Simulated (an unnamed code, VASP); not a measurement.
## C3N: VASP beside the unnamed code

One calculation is typed for both programs; each brings its own data sets. How far apart do they land? The cell is taken from a series of runs on this material, whose earlier steps may have relaxed, scaled, displaced or heated it; both programs get it as it stands.

Calculated with the unnamed code; plane waves, with VASP 6.6.1 beside it; PBE and r2SCAN.

## (1) The starting structure

The cell holds 8 atoms: 2 N and 6 C. Its edges and angles: a = 4.859 Å, b = 4.859 Å, c = 23.200 Å, α = 90.0°, β = 90.0°, γ = 120.0°. Vacuum lies along c.

## (2) VASP: single point, PBE

With cell and atoms fixed, the geometry can't cause a difference; cores, projectors, grids and the points listed under the comparison can.

Lines of VASP's logs that name or quote its potential files are left out.

File INCAR:

```
SYSTEM = C3N
PREC = Accurate
ENCUT = 520
EDIFF = 1E-06
NELM = 120
ISMEAR = -1
SIGMA = 0.02
LREAL = .FALSE.
ALGO = Normal
GGA = PE
NBANDS = 25
LORBIT = 11
LWAVE = .FALSE.
LCHARG = .FALSE.
ISIF = 2
LDIPOL = .TRUE.
IDIPOL = 3
DIPOL = 0.5 0.5 0.5
LVHAR = .TRUE.
LASPH = .TRUE.
GGA_COMPAT = .FALSE.
EFERMI = MIDGAP
NELMDL = -8
KPAR = 2
```

File POSCAR:

```
C3N
1.0
    4.8594418736      0.0000000000      0.0000000000
   -2.4297209368      4.2084001108      0.0000000000
    0.0000000000      0.0000000000     23.2000000000
N C
2 6
Direct
    0.3333333334      0.6666666668      0.5000000000
    0.6666666668      0.3333333334      0.5000000000
    0.1666506102      0.3333012202      0.5000000000
    0.3333012202      0.1666506102      0.5000000000
    0.1666506102      0.8333493900      0.5000000000
    0.8333493900      0.1666506102      0.5000000000
    0.6666987800      0.8333493900      0.5000000000
    0.8333493900      0.6666987800      0.5000000000
```

File KPOINTS:

```
Automatic mesh
0
Gamma
6 6 1
0 0 0
```

PAW data sets: N and C (PBE family, release 64).

Run with:

```console
$ mpirun -np 2 vasp_std
```

Numbers of over 12 decimals in the logs are rounded to 6 here.

Log:

```text
[banner, memory and clock lines left out]
running    2 mpi-ranks, on    1 nodes
 distrk:  each k-point on    1 cores,    2 groups
 distr:  one band on    1 cores,    1 groups

 POSCAR found type information on POSCAR N C
 POSCAR found :  2 types and       8 ions
 LDA part: xc-table for (Slater+PW92), standard interpolation
 POSCAR, INCAR and KPOINTS ok, starting setup
 FFT: planning ... GRIDC
 FFT: planning ... GRID_SOFT
 FFT: planning ... GRID
 WAVECAR not read
 entering main loop
       N       E                     dE             d eps       ncg     rms          rms(c)
DAV:   1     0.315248177999E+03    0.31525E+03   -0.12521E+04   414   0.978E+02
DAV:   2    -0.165703493173E+02   -0.33182E+03   -0.31784E+03   584   0.220E+02
DAV:   3    -0.725880210789E+02   -0.56018E+02   -0.55724E+02   426   0.109E+02
DAV:   4    -0.743067185366E+02   -0.17187E+01   -0.17102E+01   439   0.242E+01
DAV:   5    -0.743590567775E+02   -0.52338E-01   -0.52188E-01   472   0.382E+00
DAV:   6    -0.743605355227E+02   -0.14787E-02   -0.14776E-02   467   0.648E-01
DAV:   7    -0.743605988064E+02   -0.63284E-04   -0.63270E-04   521   0.105E-01
DAV:   8    -0.743605991795E+02   -0.37310E-06   -0.37278E-06   427   0.899E-03    0.126E+01
DAV:   9    -0.713050124442E+02    0.30556E+01   -0.31475E+00   392   0.940E+00    0.733E+00
DAV:  10    -0.703090613312E+02    0.99595E+00   -0.36039E+00   449   0.978E+00    0.203E+00
DAV:  11    -0.702961265444E+02    0.12935E-01   -0.14411E-01   457   0.227E+00    0.366E-01
DAV:  12    -0.702913852947E+02    0.47412E-02   -0.80555E-03   411   0.579E-01    0.133E-01
DAV:  13    -0.702896721216E+02    0.17132E-02   -0.14508E-03   441   0.250E-01    0.792E-02
DAV:  14    -0.702885955249E+02    0.10766E-02   -0.25952E-03   432   0.191E-01    0.447E-02
DAV:  15    -0.702891498947E+02   -0.55437E-03   -0.48857E-04   409   0.983E-02    0.315E-02
DAV:  16    -0.702899081669E+02   -0.75827E-03   -0.56743E-04   383   0.806E-02    0.176E-02
DAV:  17    -0.702916020324E+02   -0.16939E-02   -0.15100E-04   373   0.473E-02    0.132E-02
DAV:  18    -0.702925328204E+02   -0.93079E-03   -0.13525E-04   374   0.365E-02    0.743E-03
DAV:  19    -0.702928335196E+02   -0.30070E-03   -0.33703E-05   379   0.201E-02    0.300E-03
DAV:  20    -0.702929765620E+02   -0.14304E-03   -0.15294E-05   331   0.122E-02    0.189E-03
DAV:  21    -0.702930280450E+02   -0.51483E-04   -0.18885E-06   269   0.558E-03    0.755E-04
DAV:  22    -0.702930398383E+02   -0.11793E-04   -0.63379E-07   269   0.246E-03    0.493E-04
DAV:  23    -0.702930432440E+02   -0.34057E-05   -0.97798E-08   277   0.133E-03    0.211E-04
DAV:  24    -0.702930441785E+02   -0.93450E-06   -0.22972E-08   281   0.662E-04
   1 F= -.70293044E+02 E0= -.70293043E+02  d E =-.299919E-05
```

From OUTCAR (step 2):

```text
ion  position               nearest neighbor table
   1  0.333  0.667  0.500-   5 1.40   7 1.40   3 1.40
   2  0.667  0.333  0.500-   6 1.40   4 1.40   8 1.40
   3  0.167  0.333  0.500-   4 1.40   6 1.40   1 1.40
   4  0.333  0.167  0.500-   3 1.40   5 1.40   2 1.40
   5  0.167  0.833  0.500-   8 1.40   4 1.40   1 1.40
   6  0.833  0.167  0.500-   3 1.40   7 1.40   2 1.40
   7  0.667  0.833  0.500-   8 1.40   6 1.40   1 1.40
   8  0.833  0.667  0.500-   7 1.40   5 1.40   2 1.40

  LATTYP: Found a hexagonal cell.
 ALAT       =     4.8594418736
 C/A-ratio  =     4.7742108257

 Subroutine GETGRP returns: Found 24 space group operations
 (whereof 24 operations were pure point group operations)

The static configuration has the point symmetry D_6h.

 Found      7 irreducible k-points:

   k-points           NKPTS =      7   k-points in BZ     NKDIM =      7   number of bands    NBANDS=     25

   dimension x,y,z NGX =    36 NGY =   36 NGZ =  180
   dimension x,y,z NGXF=    72 NGYF=   72 NGZF=  360

   ENCUT  =  520.0 eV  38.22 Ry    6.18 a.u.   9.04  9.04 43.14*2*pi/ulx,y,z

   NELECT =      34.0000    total number of electrons

 k-points in reciprocal lattice and weights: Automatic mesh
   0.00000000  0.00000000  0.00000000       0.028
   0.16666667  0.00000000  0.00000000       0.167
   0.33333333 -0.00000000  0.00000000       0.167
   0.50000000 -0.00000000  0.00000000       0.083
   0.16666667  0.16666667  0.00000000       0.167
   0.33333333  0.16666667  0.00000000       0.333
   0.33333333  0.33333333  0.00000000       0.056

 dipolmoment           0.000000      0.000000     -0.000000 electrons x Angstroem

 average (electrostatic) potential at core
       1 -74.0577       2 -74.0577       3 -59.0513       4 -59.0513       5 -59.0513
       6 -59.0513       7 -59.0513       8 -59.0513

 E-fermi :  -1.6015

 k-point     1 :       0.0000    0.0000    0.0000
  band No.  band energies     occupation
    ...
     13      -7.5738      2.00000
     14      -7.5102      2.00000
     15      -5.5739      2.00000
     16      -5.5739      2.00000
     17      -3.2377      2.00000
     18      -1.4077      0.00012
     19      -1.4077      0.00012
     20       0.0475      0.00000
     21       1.0612      0.00000
     22       1.1096      0.00000
    ...

 k-point     2 :       0.1667    0.0000    0.0000
  band No.  band energies     occupation
    ...
     13      -7.8921      2.00000
     14      -7.7813      2.00000
     15      -6.2893      2.00000
     16      -5.6837      2.00000
     17      -2.6687      2.00000
     18      -1.1232      0.00000
     19      -0.6348      0.00000
     20       0.3512      0.00000
     21       1.3435      0.00000
     22       1.5168      0.00000
    ...

 k-point     3 :       0.3333   -0.0000    0.0000
  band No.  band energies     occupation
    ...
     13      -8.6917      2.00000
     14      -8.6349      2.00000
     15      -6.9382      2.00000
     16      -5.8770      2.00000
     17      -2.0533      2.00000
     18      -0.5408      0.00000
     19       1.1094      0.00000
     20       1.2048      0.00000
     21       2.0500      0.00000
     22       2.3607      0.00000
    ...

  Total        0.2596633      0.2596633     -0.0708277     -0.0000000      0.0000000      0.0000000
  in kB        0.8768589      0.8768589     -0.2391785     -0.0000000      0.0000000      0.0000000
  external PRESSURE =       0.5048464 kB  Pullay stress =       0.0000000 kB

  energy-cutoff  :      520.00
  volume of cell :      474.45
      direct lattice vectors                 reciprocal lattice vectors
     4.859441874  0.000000000  0.000000000     0.205784949  0.118809996  0.000000000
    -2.429720937  4.208400111  0.000000000     0.000000000  0.237619992  0.000000000
     0.000000000  0.000000000 23.200000000     0.000000000  0.000000000  0.043103448

 POSITION                                       TOTAL-FORCE (eV/Angst)
 -----------------------------------------------------------------------------------
      0.00000      2.80560     11.60000        -0.000000      0.000000      0.000000
      2.42972      1.40280     11.60000        -0.000000      0.000000      0.000000
      0.00000      1.40266     11.60000        -0.000000     -0.015956      0.000000
      1.21474      0.70133     11.60000        -0.013818     -0.007978      0.000000
     -1.21498      3.50707     11.60000        -0.013818      0.007978     -0.000000
      3.64470      0.70133     11.60000         0.013818     -0.007978      0.000000
      1.21498      3.50707     11.60000         0.013818      0.007978     -0.000000
      2.42972      2.80574     11.60000         0.000000      0.015956     -0.000000
 -----------------------------------------------------------------------------------
    total drift:                               -0.000000     -0.000001      0.000000

  FREE ENERGIE OF THE ION-ELECTRON SYSTEM (eV)
  ---------------------------------------------------
  free  energy   TOTEN  =       -70.2930441785 eV

  energy  without entropy=      -70.2930411793  energy(sigma->0) =      -70.29304268

 vacuum level on the upper side and lower side of the slab         1.358         1.358

 total charge
# of ion       s       p       d       tot
------------------------------------------
    1        1.185   2.795   0.000   3.980
    2        1.185   2.795   0.000   3.980
    3        0.844   1.799   0.000   2.643
    4        0.844   1.799   0.000   2.643
    5        0.844   1.799   0.000   2.643
    6        0.844   1.799   0.000   2.643
    7        0.844   1.799   0.000   2.643
    8        0.844   1.799   0.000   2.643
--------------------------------------------------
tot          7.433  16.386   0.000  23.819

[... 3 further parts left out ...]
```

## (3) the unnamed code: single point, PBE

The unnamed code runs on its PAW soft_1 files.

The same cell, functional, mesh and smearing now go to the unnamed code, which takes its cutoff from its data sets.

File input.yaml:

```yaml
crystal:
  lattice:
    - [4.8594418736, 0.0, 0.0]
    - [-2.4297209368, 4.2084001108, 0.0]
    - [0.0, 0.0, 23.2]
  atoms:
    - { symbol: "N", position: [0.3333333333, 0.6666666667, 0.5] }
    - { symbol: "N", position: [0.6666666667, 0.3333333333, 0.5] }
    - { symbol: C, position: [0.1666506101, 0.3333012201, 0.5] }
    - { symbol: C, position: [0.3333012201, 0.1666506101, 0.5] }
    - { symbol: C, position: [0.1666506101, 0.8333493899, 0.5] }
    - { symbol: C, position: [0.8333493899, 0.1666506101, 0.5] }
    - { symbol: C, position: [0.6666987799, 0.8333493899, 0.5] }
    - { symbol: C, position: [0.8333493899, 0.6666987799, 0.5] }
  periodic: [true, true, false]
kpoints:
  mp_grid: { grid: [6, 6, 1] }
  band_path:
    path:
      - [0, 0, 0]
      - [0.5, 0, 0]
      - [0.3333333333333, 0.3333333333333, 0]
      - [0, 0, 0]
    npoints: 10
hamiltonian:
  xc: pbe
  pseudopotentials: { kind: paw, paw: { folder: soft_1 } }
scf:
  occupations: { method: fermi_dirac, width: 0.02 }
  n_extra_bands: 6
output:
  eigenvalues: true
  write_density: true
  write_potential: true
  elf: true
  volumetric_format: npy
```

Run with:

```console
$ dft run input.yaml --threads 4 --pin off --max-ram 17510MiB --backend cpu --events-out ev --progress --plain --runs-dir out
```

Log:

```text
scf.n_extra_bands = 6 over 17 filled bands (N_el = 34.0): the run solves 23 bands
Engine: dft, aarch64-unknown-linux-gnu
Pseudopotentials: kind: paw
Pseudopotential: N, paw, valence charge 5, recommended cutoff 420 eV (normal), soft_1/N.paw
Pseudopotential: C, paw, valence charge 4, recommended cutoff 420 eV (normal), soft_1/C.paw
Functional definition: PBE
  parameter kappa = 0.804
  parameter beta = 0.066725
  exchange = pbe_x(kappa = kappa, mu = beta*pi^2/3)
  correlation = pbe_c(beta = beta)
Crystal: 8 atoms, lattice volume = 474.451 Å³
Basis set: ecut = 420 eV, 9251 PW (Γ)
Bands: 23, of which v1, the nominal top of the filled ones, is band 17 counted from 1 (16 counted from 0)
Symmetry: 24 space group operations
Space group: P6/mmm (ITA 191), of the structure as read, at distance tolerance 7.8e-5 Å
k-points: 7 of 36
Non-local potential: N, projectors of the file, l = 0: 2, l = 1: 2, l = 2: 1
Non-local potential: C, projectors of the file, l = 0: 2, l = 1: 2, l = 2: 1
PAW form: soft (Blöchl's): semilocal exchange-correlation on the pseudo side does not see the compensation charge
PAW one-centre angular grid: N, 110 points (default); XC on 64 Gauss nodes
PAW one-centre angular grid: C, 110 points (default); XC on 64 Gauss nodes
Initial density: superposition of atomic densities (neutral atoms: chi_scale 0, normalization atom)
Initial wavefunctions: pseudopotential atomic-orbital guess
Functional: x = pbe(κ = 0.804, μ = 0.219515), c = pbe(β = 0.066725)
SCF iter   1: F=—  HF=-2275.496544 eV  |F-HF|=—  |Δ(HF+E_count)|=         —  Δρ=4.77e-2  dr2=8.90e0  ethr=3.10e-3  ⟨swp⟩=13.0  Hψ=1326  notcnv=0
preconditioner: auto → Resta (q_TF=auto, 1.758 Å⁻¹)  ε∞=1.4  [insulator: Δε(μ)=0.764 eV  Ē_g=14.972 eV  σ=0.020 eV  W_gap=1.00  n_scr=54 (ndim 8)  ℏωp=9.4 eV  f_vac=0.802  D(μ)=0.00/eV (n_scr^D=0)  ε∞_Penn≈1.4  vacuum switching on, ρ_ref=1.6e-2 e/Å³]
SCF iter   2: F=—  HF=-2272.151501 eV  |F-HF|=—  |Δ(HF+E_count)|=    3.35e0  Δρ=1.83e-2  dr2=1.05e0  ethr=3.10e-3  ⟨swp⟩=4.3  Hψ=478  notcnv=0  defer=8
SCF iter   3: F=—  HF=-2271.845050 eV  |F-HF|=—  |Δ(HF+E_count)|=   3.06e-1  Δρ=3.90e-3  dr2=4.64e-2  ethr=3.08e-3  ⟨swp⟩=4.1  Hψ=449  notcnv=0  defer=9
SCF iter   4: F=—  HF=-2271.840335 eV  |F-HF|=—  |Δ(HF+E_count)|=   4.72e-3  Δρ=2.20e-3  dr2=1.84e-2  ethr=1.36e-4  ⟨swp⟩=4.1  Hψ=451  notcnv=0  defer=10
SCF iter   5: F=—  HF=-2271.836843 eV  |F-HF|=—  |Δ(HF+E_count)|=   3.49e-3  Δρ=6.81e-4  dr2=1.36e-3  ethr=5.41e-5  ⟨swp⟩=3.0  Hψ=288  notcnv=0  defer=10
SCF iter   6: F=—  HF=-2271.836709 eV  |F-HF|=—  |Δ(HF+E_count)|=   1.34e-4  Δρ=1.44e-4  dr2=6.05e-5  ethr=4.01e-6  ⟨swp⟩=2.4  Hψ=303  notcnv=0  defer=10
SCF iter   7: F=—  HF=-2271.836658 eV  |F-HF|=—  |Δ(HF+E_count)|=   5.12e-5  Δρ=1.71e-5  dr2=7.47e-7  ethr=1.78e-7  ⟨swp⟩=3.1  Hψ=359  notcnv=0  defer=10
SCF iter   8: F=-2271.836658 eV  HF=-2271.836658 eV  |F-HF|=1.14e-8  |Δ(HF+E_count)|=   1.31e-7  Δρ=3.71e-6  dr2=2.52e-8  ethr=2.94e-10  ⟨swp⟩=18.1  Hψ=1311  notcnv=0
SCF 1 converged in 8 iterations: F = -2271.836658 eV  dr2 = 2.52e-8
  greatest PAW one-centre occupation: 0.779 electrons in one spin orbital (limit 2), on the N atom at site 1 (counted from 0), in its partial waves of l = 0
NSCF: frozen V_eff on 31 k-points
WARN: The output density's exchange-correlation potential varies sharply where the density is thin. Do not read a vacuum level from v_tot or v_xc, or from such a field of the output density. On a cell that repeats whose density bears no net charge and no dipole along the vacuum's axis use v_es (v_loc + v_h of the components); under efield.dipole_correction with no amplitude use v_es + v_field, which holds any externa [...]
SCF converged after 8 iterations
Free energy (F): -2271.836658 eV
Harris-Foulkes:  -2271.836658 eV  (|F-HF|=1.14e-8)
Internal energy: -2271.836655 eV  (E = F + TS)
E sigma→0 (E₀):  -2271.836656 eV
Entropy (-TS):   -0.000003 eV (-0.000 meV/atom)
Fermi energy:    -2.955883 eV
--- Per-component energies (eV) ---
  E_band       = -490.367562
  E_kinetic    = 796.810888
  E_local      = -27845.797476  (includes V_loc(G=0)·N_el)
  E_nonlocal   = 207.896662
  E_hartree    = 13467.284245
  E_xc         = -398.449080
  E_vxc        = -494.828139  (∫ρ·V_xc dr)
  E_paw        = -858.011963  (= ΣΔE_a)
  E_vpaw       = -89.022403  (= ΣTr[D̂ρ^β])
  E_aug_tail   = 0.001949  (compensation charges beyond the density's cutoff)
  E_ewald      = 12358.428120
  E_smearing   = -0.000003  (= −TS)
  E_closure    = 0.000000  (closes the sum)
  Σ components = -2271.836658   (vs F -2271.836658, Δ=0.00e0)
--- Band table (eV; the first three rows and the last of 7) ---
  k-point 0: bands = [... 13 lower, -8.8683, -6.9331, -6.9331, -4.5892, -2.7597, -2.7597, -1.3066 (-1.3066°), -0.2916 (-0.2952°), ... 2 higher]
  k-point 1: bands = [... 13 lower, -9.1391, -7.6472, -7.0423, -4.0219, -2.4768, -1.9889, -1.0033 (-1.0034°), -0.0190 (-0.0329°), ... 2 higher]
  k-point 2: bands = [... 13 lower, -9.9920, -8.2956, -7.2347, -3.4088, -1.8978, -0.2454 (-0.2456°), -0.1537 (-0.1536°), 0.6875 (0.6739°), ... 2 higher]
  k-point 6: bands = [... 13 lower, -10.9075, -9.9882, -5.2062, -5.2062, 0.7833, 0.7833, 1.6367 (1.6366°), 1.6367 (1.6366°), ... 2 higher]
  ° read free of the cell's end (the report's vacuum.weakly_bound_levels)
```

Wall time 6.4 s (4 threads of Arm Neoverse V1, shared host); peak memory 0.73 GiB.

In the SCF lines HF is the Harris–Foulkes energy and dr2 the Hartree energy of the density residual, in eV; the loop may stop once dr2 is under the threshold and the program's other checks hold. Hψ counts applications of the Hamiltonian.

## (4) Differences

Known differences besides the potentials themselves: the unnamed code cuts the interaction across the vacuum, VASP repeats the sheet with a dipole correction (LDIPOL); the cutoff is 420 eV in the unnamed code and 520 eV in VASP. Total energies have different zeros and are not compared.

The two programs side by side:

| quantity | unnamed code | VASP | difference |
| --- | --- | --- | --- |
| gap on the k mesh (eV) | 0.400 | 0.396 | +0.005 |

A gap on the mesh is an upper bound, since the band edges may lie between its points. Where the cell holds vacuum, a pressure given here is an average over it and none of the material.

(Continued in part 2 of 2.)

[Lines on the potential files, build, host, timing and source positions are cut from VASP's logs without a mark.]

[Logs are printed without paths, hosts, clocks, repeated set-up lines and the standing remarks that a program may print on its own settings, such as how far it seeks lower states.]

[Hosts, paths, dates, database ids (printed as entryN), source tags and the programs' standing remarks are cut or masked in the printed files.]

[VASP runs that did not converge can be left out without a line of their own.]
